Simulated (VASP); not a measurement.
# Ag3TeBr (antiperovskite type (invented)) (P4/mmm) in VASP: single point with PBE

Aim: the single point of Ag3TeBr (antiperovskite type (invented)) with PBE.

All numbers are computed with VASP 6.6.1; they aren't measurements. Logs are shortened: lines on timing, memory, paths and dates and some standing lists are left out, and cuts for length are marked.

## (1) The cell of the first run

Symmetry: P4/mmm, No. 123, tetragonal system. Conventional cell: a = 5.370 Å, b = 5.370 Å, c = 5.397 Å, α = 90.00°, β = 90.00°, γ = 90.00°. Br (site symmetry 4/mmm) has 12 Ag at 3.80 to 3.81 Å and 8 Te at 4.66 Å within 5.0 Å. Within 3.5 Å of Te (site symmetry 4/mmm) lie 6 Ag at 2.68 to 2.70 Å. Within 3.6 Å of Ag (site symmetry 4/mmm) lie 2 Te at 2.70 Å. Within 3.5 Å of Ag (site symmetry mmm) lie 2 Te at 2.68 Å.

## (2) Single point, PBE (strain zz of +0.005)

INCAR

```
SYSTEM = Ag3TeBr
  ALGO = Normal
  EDIFF = 1E-6
  ENCUT = 520
  GGA = PE
  ISIF = 2
  ISMEAR = 0
  LASPH = .True.
  LCHARG = .False.
  LREAL = .False.
  LWAVE = .False.
  NBANDS = 31
  NELM = 80
  PREC = Accurate
  SIGMA = 0.01
```

KPOINTS

```
k-points
0
Gamma
  4 4 4
  0 0 0
```

POSCAR

```
Ag3TeBr
1.0
    5.3697426860      0.0000000000      0.0000000000
    0.0000000000      5.3697426860      0.0000000000
    0.0000000000      0.0000000000      5.3965913994
Br Te Ag
1 1 3
Direct
    0.0000000000      0.0000000000      0.0000000000
    0.5000000000      0.5000000000      0.5000000000
    0.5000000000      0.5000000000      0.0000000000
    0.5000000000      0.0000000000      0.5000000000
    0.0000000000      0.5000000000      0.5000000000
```

Potentials or basis: VASP PAW PBE potentials, release 64 (Br, Te, Ag).

Started as:

```sh
> cat potpaw_PBE.64/Br/POTCAR potpaw_PBE.64/Te/POTCAR potpaw_PBE.64/Ag/POTCAR > POTCAR
> mpirun -np 1 vasp_std > vasp.out
```

OUTCAR:

```text
SYSTEM = Ag3TeBr
   EDIFF = 1E-6
   ENCUT = 520
   GGA = PE
   ISIF = 2
   ISMEAR = 0
   LASPH = .True.
   LREAL = .False.
   NELM = 80
   PREC = Accurate

 ion  position               nearest neighbor table
   1  0.000  0.000  0.000-
   2  0.500  0.500  0.500-   4 2.68   5 2.68   4 2.68   5 2.68   3 2.70   3 2.70
   3  0.500  0.500  0.000-   2 2.70   2 2.70
   4  0.500  0.000  0.500-   2 2.68   2 2.68
   5  0.000  0.500  0.500-   2 2.68   2 2.68

  LATTYP: Found a simple tetragonal cell.
 ALAT       =     5.3697426860
 C/A-ratio  =     1.0050000000

  Lattice vectors:

 A1 = (   5.3697426860,   0.0000000000,   0.0000000000)
 A2 = (   0.0000000000,   5.3697426860,   0.0000000000)
 A3 = (   0.0000000000,   0.0000000000,   5.3965913994)

Analysis of symmetry for initial positions (statically):
=====================================================================
 Subroutine PRICEL returns:
 Original cell was already a primitive cell.

 Routine SETGRP: Setting up the symmetry group for a
 simple tetragonal supercell.

 Subroutine GETGRP returns: Found 16 space group operations
 (whereof 16 operations were pure point group operations)
 out of a pool of 16 trial point group operations.

The static configuration has the point symmetry D_4h.

Analysis of symmetry for dynamics (positions and initial velocities):
=====================================================================
 Subroutine PRICEL returns:
 Original cell was already a primitive cell.

 Routine SETGRP: Setting up the symmetry group for a
 simple tetragonal supercell.

 Subroutine GETGRP returns: Found 16 space group operations
 (whereof 16 operations were pure point group operations)
 out of a pool of 16 trial point group operations.

The dynamic configuration has the point symmetry D_4h.

 Subroutine INISYM returns: Found 16 space group operations
 (whereof 16 operations are pure point group operations),
 and found     1 'primitive' translations

----------------------------------------------------------------------------------------

                                     Primitive cell

  volume of cell :     155.6061

  direct lattice vectors                    reciprocal lattice vectors
     5.369742686  0.000000000  0.000000000     0.186228663  0.000000000  0.000000000
     0.000000000  5.369742686  0.000000000     0.000000000  0.186228663  0.000000000
     0.000000000  0.000000000  5.396591399     0.000000000  0.000000000  0.185302152

  length of vectors
     5.369742686  5.369742686  5.396591399     0.186228663  0.186228663  0.185302152

  position of ions in fractional coordinates (direct lattice)
     0.000000000  0.000000000  0.000000000
     0.500000000  0.500000000  0.500000000
     0.500000000  0.500000000  0.000000000
     0.500000000  0.000000000  0.500000000
     0.000000000  0.500000000  0.500000000

  ion indices of the primitive-cell ions
   primitive index   ion index
                 1           1
                 2           2
                 3           3
                 4           4
                 5           5

----------------------------------------------------------------------------------------

 KPOINTS: k-points

Automatic generation of k-mesh.
 Grid dimensions read from file:
 generate k-points for:    4    4    4

 Generating k-lattice:

  Cartesian coordinates                     Fractional coordinates (reciprocal lattice)
     0.046557166  0.000000000  0.000000000     0.250000000  0.000000000  0.000000000
     0.000000000  0.046557166  0.000000000     0.000000000  0.250000000  0.000000000
     0.000000000  0.000000000  0.046325538     0.000000000  0.000000000  0.250000000

  Length of vectors
     0.046557166  0.046557166  0.046325538

  Shift w.r.t. Gamma in fractional coordinates (k-lattice)
     0.000000000  0.000000000  0.000000000

 Subroutine IBZKPT returns following result:
 ===========================================

 Found     18 irreducible k-points:

 Following reciprocal coordinates:
            Coordinates               Weight
  0.000000  0.000000  0.000000      1.000000
  0.250000  0.000000  0.000000      4.000000
  0.500000  0.000000  0.000000      2.000000
  0.250000  0.250000  0.000000      4.000000
  0.500000  0.250000  0.000000      4.000000
  0.500000  0.500000  0.000000      1.000000
[... 10 lines left out ...]
  0.500000  0.250000  0.500000      4.000000
  0.500000  0.500000  0.500000      1.000000
   k-points           NKPTS =     18   k-points in BZ     NKDIM =     18   number of bands    NBANDS=     31
   number of dos      NEDOS =    301   number of ions     NIONS =      5
   total plane-waves  NPLWV =  64000
   dimension x,y,z NGX =    40 NGY =   40 NGZ =   40
   dimension x,y,z NGXF=    80 NGYF=   80 NGZF=   80
   ions per type =               1   1   3
   NGX,Y,Z   is equivalent  to a cutoff of  12.38, 12.38, 12.32 a.u.
   NGXF,Y,Z  is equivalent  to a cutoff of  24.77, 24.77, 24.64 a.u.
 SYSTEM =  Ag3TeBr
   PREC   = accura    normal or accurate (medium, high low for compatibility)
   ISTART =      0    job   : 0-new  1-cont  2-samecut
   ICHARG =      2    charge: 1-file 2-atom 10-const
   ISPIN  =      1    spin polarized calculation?
   LNONCOLLINEAR =      F non collinear calculations
   LSORBIT =      F    spin-orbit coupling
   LASPH  =      T    aspherical Exc in radial PAW
   ENCUT  =  520.0 eV  38.22 Ry    6.18 a.u.   9.98  9.98 10.03*2*pi/ulx,y,z
   NELM   =     80;   NELMIN=  2; NELMDL= -5     # of ELM steps
   EDIFF  = 0.1E-05   stopping-criterion for ELM
   LREAL  =      F    real-space projection
[... 7 lines left out ...]
   TEBEG  =    0.0;   TEEND  =   0.0 temperature during run
   PSTRESS=    0.0 pullay stress
   NELECT =      46.0000    total number of electrons
   NUPDOWN=      -1.0000    fix difference up-down
   EMIN   =  10.00;   EMAX   =-10.00  energy-range for DOS
   EFERMI =   0.00;   METHOD = LEGACY
   ISMEAR =     0;   SIGMA  =   0.01  broadening in eV -4-tet -1-fermi 0-gaus
   EFERMI_NEDOS =   21; number of points for ismear=-14 and -15
   IALGO  =     38    algorithm
   IMIX   =      4    mixing-type and parameters
     AMIX     =   0.40;   BMIX     =  1.00
     AMIX_MAG =   1.60;   BMIX_MAG =  1.00
  volume/ion in A,a.u.               =      31.12       210.02
  Fermi-wavevector in a.u.,A,eV,Ry     =   1.090566  2.060871 16.181874  1.189334
  Thomas-Fermi vector in A             =   2.226793
   LORBIT       =      0    0 simple, 1 ext, 2 COOP (PROOUT), +10 PAW based schemes
   GGA     = PE    functional components
   LHFCALC =     F    Hartree Fock is set to
   AEXX    =    0.0000 exact exchange contribution
   IVDW    =     0    specifies the selected vdW correction
   LEPSILON=     F    determine dielectric tensor
   LRPA    =     F    only Hartree local field effects (RPA)
 non-spin polarized calculation
 Gauss-broadening in eV      SIGMA  =   0.01
  energy-cutoff  :      520.00
  volume of cell :      155.61
 maximum number of plane-waves:      4224
 NGX is ok and might be reduce to    40
   NGX = 19   NGY = 19   NGZ = 21

 number of electron      45.9999963 magnetization

 Free energy of the ion-electron system (eV)
  ---------------------------------------------------
  ext. energy  EPLUGINS =         0.00000000
  ---------------------------------------------------
  free energy    TOTEN  =       -12.77029835 eV

  energy without entropy =      -12.77029835  energy(sigma->0) =      -12.77029835

 E-fermi :   2.2138     XC(G=0):  -8.7237

 val. band max:        2.1602646470   @ k =   0.5000   0.0000   0.5000
 cond. band min:       3.4126064009   @ k =   0.0000   0.0000   0.0000
 fundamental gap:      1.2523417539
 Fermi energy:         2.2137750552

 k-point     1 :       0.0000    0.0000    0.0000
  band No.  band energies     occupation
      1     -10.4831      2.00000
      2      -9.3150      2.00000
      3      -1.4083      2.00000
      4      -1.3888      2.00000
      5      -1.3888      2.00000
      6      -1.2011      2.00000
[... 23 lines left out ...]
     30       9.5534      0.00000
     31       9.5619      0.00000

 k-point     2 :       0.2500    0.0000    0.0000
  band No.  band energies     occupation
      1     -10.4713      2.00000
      2      -9.2192      2.00000
      3      -2.2109      2.00000
      4      -1.4724      2.00000
      5      -1.4622      2.00000
      6      -1.3773      2.00000
[... 23 lines left out ...]
     30       8.9183      0.00000
     31       9.0707      0.00000

 k-point     3 :       0.5000    0.0000    0.0000
  band No.  band energies     occupation
      1     -10.4599      2.00000
      2      -9.1142      2.00000
      3      -2.8880      2.00000
      4      -1.5566      2.00000
      5      -1.5543      2.00000
      6      -1.3655      2.00000
[... 23 lines left out ...]
     30       8.6329      0.00000
     31       8.6385      0.00000

 k-point     4 :       0.2500    0.2500    0.0000
  band No.  band energies     occupation
      1     -10.4631      2.00000
      2      -9.1147      2.00000
      3      -2.3969      2.00000
      4      -2.2303      2.00000
      5      -1.6449      2.00000
      6      -1.2573      2.00000
[... 23 lines left out ...]
     30       8.3314      0.00000
     31       9.1416      0.00000

 k-point     5 :       0.5000    0.2500    0.0000
  band No.  band energies     occupation
      1     -10.4551      2.00000
      2      -9.0000      2.00000
      3      -2.9729      2.00000
      4      -2.4071      2.00000
      5      -1.7611      2.00000
      6      -1.1814      2.00000
[... 23 lines left out ...]
     30       8.8104      0.00000
     31       8.8635      0.00000
[... 338 lines left out ...]
     30       9.3389      0.00000
     31       9.3646      0.00000

 k-point    16 :       0.2500    0.2500    0.5000
  band No.  band energies     occupation
      1     -10.4516      2.00000
      2      -8.8946      2.00000
      3      -2.9940      2.00000
      4      -2.5593      2.00000
      5      -2.3879      2.00000
      6      -1.1420      2.00000
[... 23 lines left out ...]
     30       9.6935      0.00000
     31      10.0476      0.00000

 k-point    17 :       0.5000    0.2500    0.5000
  band No.  band energies     occupation
      1     -10.4476      2.00000
      2      -8.7643      2.00000
      3      -3.1031      2.00000
      4      -3.0625      2.00000
      5      -2.5507      2.00000
      6      -1.0708      2.00000
[... 23 lines left out ...]
     30       9.5770      0.00000
     31       9.7417      0.00000

 k-point    18 :       0.5000    0.5000    0.5000
  band No.  band energies     occupation
      1     -10.4446      2.00000
      2      -8.6271      2.00000
      3      -3.1601      2.00000
      4      -3.1601      2.00000
      5      -3.1207      2.00000
      6      -1.0590      2.00000
[... 23 lines left out ...]
     30       9.5716      0.00000
     31       9.6232      0.00000

------------------------ aborting loop because EDIFF is reached ----------------------------------------

  FORCE on cell =-STRESS in cart. coord.  units (eV):
  Direction    XX          YY          ZZ          XY          YZ          ZX
  --------------------------------------------------------------------------------------
  -------------------------------------------------------------------------------------
  Total       -0.5261819     -0.5261819     -0.8028809      0.0000000     -0.0000000      0.0000000
  in kB       -5.4177633     -5.4177633     -8.2667582      0.0000000     -0.0000000      0.0000000
  external PRESSURE =      -6.3674283 kB  Pullay stress =       0.0000000 kB

 VOLUME and BASIS-vectors are now :
 -----------------------------------------------------------------------------
  energy-cutoff  :      520.00
  volume of cell :      155.61
      direct lattice vectors                 reciprocal lattice vectors
     5.369742686  0.000000000  0.000000000     0.186228663  0.000000000  0.000000000
     0.000000000  5.369742686  0.000000000     0.000000000  0.186228663  0.000000000
     0.000000000  0.000000000  5.396591399     0.000000000  0.000000000  0.185302152

 POSITION                                       TOTAL-FORCE (eV/Angst)
 -----------------------------------------------------------------------------------
      0.00000      0.00000      0.00000         0.000000      0.000000      0.000000
      2.68487      2.68487      2.69830         0.000000      0.000000      0.000000
      2.68487      2.68487      0.00000         0.000000      0.000000      0.000000
      2.68487      0.00000      2.69830         0.000000      0.000000      0.000000
      0.00000      2.68487      2.69830         0.000000      0.000000      0.000000
 -----------------------------------------------------------------------------------
    total drift:                               -0.000000     -0.000000     -0.000000

  FREE ENERGIE OF THE ION-ELECTRON SYSTEM (eV)
  ---------------------------------------------------
  free  energy   TOTEN  =       -12.7702983520 eV

  energy  without entropy=      -12.7702983520  energy(sigma->0) =      -12.77029835
```

Wall time 39 s (1 thread of Intel Xeon 6975P-C (Granite Rapids), shared host); peak memory 0.28 GiB.

What came out:

```
Free energy            : -12.7703 eV
Pressure               : -0.6 GPa
Band gap on the k mesh : 1.25 eV (least direct gap 1.62 eV)
```

Stress tensor (GPa, compression positive):
```
-0.54  0.00  0.00
 0.00 -0.54  0.00
 0.00  0.00 -0.83
```

Caveat: the cell differs from its parent crystal (strain zz of +0.005); spin-orbit coupling is left out, which moves the levels of the heavy elements. A k mesh can miss the band edges.
